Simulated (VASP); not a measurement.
Consider the following.

```xyz
2
Lattice="0.0000 2.2810 2.2810 2.2810 0.0000 2.2810 2.2810 2.2810 0.0000" Properties=species:S:1:pos:R:3 pbc="T T T"
Zn     0.0000     0.0000     0.0000
O      3.4216     3.4216     3.4216
```

Computed with r2SCAN meta-GGA, VASP's PBE PAW potentials (set 64) (plane waves; VASP). Numerical set-up: 520 eV cut-off, 11×11×11 Γ-centred mesh, tetrahedra with Blöchl corrections, potentials Zn O.

Q: Give the energies of bands 2 to 10 at the high-symmetry points, in eV from the valence-band maximum.

A: 
```csv
band,Γ,X,U,L,W
2,-5.88,-6.33,-6.00,-5.74,-5.86
3,-5.88,-4.96,-5.18,-5.61,-5.10
4,-5.88,-4.96,-4.79,-5.61,-5.05
5,-4.48,-4.48,-4.42,-4.40,-4.50
6,-4.48,-4.33,-4.21,-4.40,-4.01
7,0.00,-3.23,-4.09,-4.16,-3.71
8,0.00,-2.29,-2.70,-0.83,-3.05
9,0.00,-2.29,-1.76,-0.83,-2.15
10,1.12,5.71,7.16,6.10,7.72
```

The gap is direct, 1.12 eV, from the valence maximum at Γ to the conduction minimum at Γ.

The structure comes from a computed database's ZnO entry (F-43m); how it stands against other phases isn't given here. It was relaxed first.
